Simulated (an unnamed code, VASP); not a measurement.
# Cross-check of CaSe between VASP and the unnamed code, part 2 of 3

Aim: how closely do two programs agree when they are given the same cell, functional and k mesh? The cell is taken from a series of runs on this material, whose earlier steps may have relaxed, scaled, displaced or heated it; both programs get it as it stands.

VASP 6.6.1 and the unnamed code.

So far: Starting point; VASP: zone-centre phonons, PBEsol.

### 2. VASP: zone-centre phonons, PBEsol (continued)

Level of this step: PBEsol; plane waves and PAW (Ca_sv, Se) (VASP).

From OUTCAR (step 2):

```text
ion  position               nearest neighbor table
   1  0.000  0.000  0.223-   3 2.88   3 2.88   3 2.88   3 2.88   4 2.91
   2  0.500  0.500  0.314-   4 2.88   4 2.88   4 2.88   4 2.88   3 2.91
   3  0.500  0.500  0.216-   1 2.88   1 2.88   1 2.88   1 2.88   2 2.91
   4  0.000  0.000  0.321-   2 2.88   2 2.88   2 2.88   2 2.88   1 2.91

  LATTYP: Found a simple tetragonal cell.
 ALAT       =     4.0654380108
 C/A-ratio  =     7.3104080794

 Subroutine GETGRP returns: Found 16 space group operations
 (whereof  8 operations were pure point group operations)

The static configuration has the point symmetry C_4v.
 The point group associated with its full space group is D_4h.

 Found     15 irreducible k-points:

   k-points           NKPTS =     15   k-points in BZ     NKDIM =     15   number of bands    NBANDS=     22

   dimension x,y,z NGX =    30 NGY =   30 NGZ =  224
   dimension x,y,z NGXF=    60 NGYF=   60 NGZF=  448

   ENCUT  =  500.0 eV  36.75 Ry    6.06 a.u.   7.41  7.41 54.19*2*pi/ulx,y,z

   NELECT =      32.0000    total number of electrons

 k-points in reciprocal lattice and weights: Automatic mesh
   0.00000000  0.00000000  0.00000000       0.016
   0.12500000  0.00000000  0.00000000       0.062
   0.25000000  0.00000000  0.00000000       0.062
   0.37500000  0.00000000  0.00000000       0.062
   0.50000000  0.00000000  0.00000000       0.031
   0.12500000  0.12500000  0.00000000       0.062
   0.25000000  0.12500000  0.00000000       0.125
   0.37500000  0.12500000  0.00000000       0.125
   0.50000000  0.12500000  0.00000000       0.062
[...]
0.50000000  0.37500000  0.00000000       0.062
   0.50000000  0.50000000  0.00000000       0.016

 average (electrostatic) potential at core
       1 -51.6223       2 -51.6223       3 -59.5557       4 -59.5557

  Total        0.1583299      0.1583299      0.0620841      0.0000000      0.0000000      0.0000000
  in kB        0.5164282      0.5164282      0.2025012      0.0000000      0.0000000      0.0000000
  external PRESSURE =       0.4117859 kB  Pullay stress =       0.0000000 kB

  energy-cutoff  :      500.00
  volume of cell :      491.21
      direct lattice vectors                 reciprocal lattice vectors
     2.874698786  2.874698786  0.000000000     0.173931266  0.173931266  0.000000000
    -2.874698786  2.874698786  0.000000000    -0.173931266  0.173931266  0.000000000
     0.000000000  0.000000000 29.720010880     0.000000000  0.000000000  0.033647363

 POSITION                                       TOTAL-FORCE (eV/Angst)
 -----------------------------------------------------------------------------------
      0.00000      0.00000      6.62262        -0.000000     -0.000000     -0.013169
      0.00000      2.87470      9.33738         0.000000      0.000000      0.013169
      0.00000      2.87470      6.42624         0.000000      0.000000     -0.016653
      0.00000      0.00000      9.53376        -0.000000     -0.000000      0.016653
 -----------------------------------------------------------------------------------
    total drift:                               -0.000000      0.000000      0.000024

 Eigenvectors and eigenvalues of the dynamical matrix
 ----------------------------------------------------

   1 f  =    6.236803 THz    39.186988 2PiTHz  208.037352 cm-1    25.793333 meV
             X         Y         Z           dx          dy          dz
      0.000000  0.000000  6.622619    -0.103628    0.587979    0.000000
      0.000000  2.874699  9.337381     0.103628   -0.587979    0.000000
      0.000000  2.874699  6.426243     0.065760   -0.373118   -0.000000
      0.000000  0.000000  9.533757    -0.065760    0.373118   -0.000000

   2 f  =    6.236803 THz    39.186988 2PiTHz  208.037352 cm-1    25.793333 meV
             X         Y         Z           dx          dy          dz
      0.000000  0.000000  6.622619     0.587979    0.103628   -0.000000
      0.000000  2.874699  9.337381    -0.587979   -0.103628    0.000000
      0.000000  2.874699  6.426243    -0.373118   -0.065760    0.000000
      0.000000  0.000000  9.533757     0.373118    0.065760    0.000000

   3 f  =    6.187474 THz    38.877045 2PiTHz  206.391911 cm-1    25.589324 meV
             X         Y         Z           dx          dy          dz
      0.000000  0.000000  6.622619    -0.000000    0.000000   -0.575821
      0.000000  2.874699  9.337381     0.000000   -0.000000   -0.575821
      0.000000  2.874699  6.426243     0.000000   -0.000000    0.410403
      0.000000  0.000000  9.533757    -0.000000    0.000000    0.410403

   4 f  =    6.115853 THz    38.427037 2PiTHz  204.002894 cm-1    25.293124 meV
             X         Y         Z           dx          dy          dz
      0.000000  0.000000  6.622619    -0.505870   -0.277605   -0.000000
      0.000000  2.874699  9.337381    -0.505870   -0.277605   -0.000000
      0.000000  2.874699  6.426243     0.358291    0.196619    0.000000
      0.000000  0.000000  9.533757     0.358291    0.196619    0.000000

   5 f  =    6.115853 THz    38.427037 2PiTHz  204.002894 cm-1    25.293124 meV
             X         Y         Z           dx          dy          dz
      0.000000  0.000000  6.622619     0.277605   -0.505870   -0.000000
      0.000000  2.874699  9.337381     0.277605   -0.505870   -0.000000
      0.000000  2.874699  6.426243    -0.196619    0.358291    0.000000
      0.000000  0.000000  9.533757    -0.196619    0.358291    0.000000

   6 f  =    5.098516 THz    32.034921 2PiTHz  170.068191 cm-1    21.085759 meV
             X         Y         Z           dx          dy          dz
      0.000000  0.000000  6.622619     0.000000    0.000000    0.689575
      0.000000  2.874699  9.337381    -0.000000    0.000000   -0.689575
      0.000000  2.874699  6.426243     0.000000    0.000000    0.156480
      0.000000  0.000000  9.533757     0.000000    0.000000   -0.156480

   7 f  =    3.307348 THz    20.780681 2PiTHz  110.321255 cm-1    13.678086 meV
             X         Y         Z           dx          dy          dz
      0.000000  0.000000  6.622619     0.000000   -0.000000    0.156480
      0.000000  2.874699  9.337381    -0.000000    0.000000   -0.156480
      0.000000  2.874699  6.426243     0.000000   -0.000000   -0.689575
      0.000000  0.000000  9.533757    -0.000000    0.000000    0.689575

   8 f  =    2.145653 THz    13.481533 2PiTHz   71.571266 cm-1     8.873702 meV
             X         Y         Z           dx          dy          dz
      0.000000  0.000000  6.622619    -0.338112   -0.170943    0.000000
      0.000000  2.874699  9.337381     0.338112    0.170943    0.000000
      0.000000  2.874699  6.426243    -0.532816   -0.269381    0.000000
      0.000000  0.000000  9.533757     0.532816    0.269381    0.000000

   9 f  =    2.145653 THz    13.481533 2PiTHz   71.571266 cm-1     8.873702 meV
             X         Y         Z           dx          dy          dz
      0.000000  0.000000  6.622619    -0.170943    0.338112    0.000000
      0.000000  2.874699  9.337381     0.170943   -0.338112   -0.000000
      0.000000  2.874699  6.426243    -0.269381    0.532816   -0.000000
      0.000000  0.000000  9.533757     0.269381   -0.532816    0.000000

  10 f/i=    0.001172 THz     0.007366 2PiTHz    0.039107 cm-1     0.004849 meV
             X         Y         Z           dx          dy          dz
      0.000000  0.000000  6.622619    -0.000000   -0.000000   -0.410403
      0.000000  2.874699  9.337381    -0.000000   -0.000000   -0.410403
      0.000000  2.874699  6.426243    -0.000000   -0.000000   -0.575821
      0.000000  0.000000  9.533757    -0.000000   -0.000000   -0.575821

  11 f/i=    0.016968 THz     0.106613 2PiTHz    0.565989 cm-1     0.070174 meV
             X         Y         Z           dx          dy          dz
      0.000000  0.000000  6.622619    -0.263210    0.312653   -0.000000
      0.000000  2.874699  9.337381    -0.263210    0.312653   -0.000000
      0.000000  2.874699  6.426243    -0.371625    0.441434   -0.000000
      0.000000  0.000000  9.533757    -0.371625    0.441434   -0.000000

  12 f/i=    0.016968 THz     0.106613 2PiTHz    0.565989 cm-1     0.070174 meV
             X         Y         Z           dx          dy          dz
      0.000000  0.000000  6.622619    -0.312653   -0.263210    0.000000
      0.000000  2.874699  9.337381    -0.312653   -0.263210    0.000000
      0.000000  2.874699  6.426243    -0.441434   -0.371625    0.000000
      0.000000  0.000000  9.533757    -0.441434   -0.371625    0.000000

 ELASTIC MODULI CONTR FROM IONIC RELAXATION (kBar)
 Direction    XX          YY          ZZ          XY          YZ          ZX
 --------------------------------------------------------------------------------
 XX          -5.2961     -5.2961    -25.5107      0.0000     -0.0000     -0.0000
 YY          -5.2961     -5.2961    -25.5107      0.0000     -0.0000     -0.0000
 ZZ         -25.5107    -25.5107   -129.8648      0.0000     -0.0000      0.0000
 XY           0.0000      0.0000      0.0000      0.0000      0.0000      0.0000
 YZ          -0.0000     -0.0000     -0.0000      0.0000    -30.8417      0.0000
 ZX          -0.0000     -0.0000      0.0000      0.0000      0.0000    -28.9480
 --------------------------------------------------------------------------------
```

[end of part 2 of 3]

[Lines on the potential files, build, host, timing and source positions are cut from VASP's logs without a mark.]

[Logs are printed without paths, hosts, clocks, repeated set-up lines and the standing remarks that a program may print on its own settings, such as how far it seeks lower states.]

[Hosts, paths, dates, database ids (printed as entryN), source tags and the programs' standing remarks are cut or masked in the printed files.]

[VASP runs that did not converge can be left out without a line of their own.]
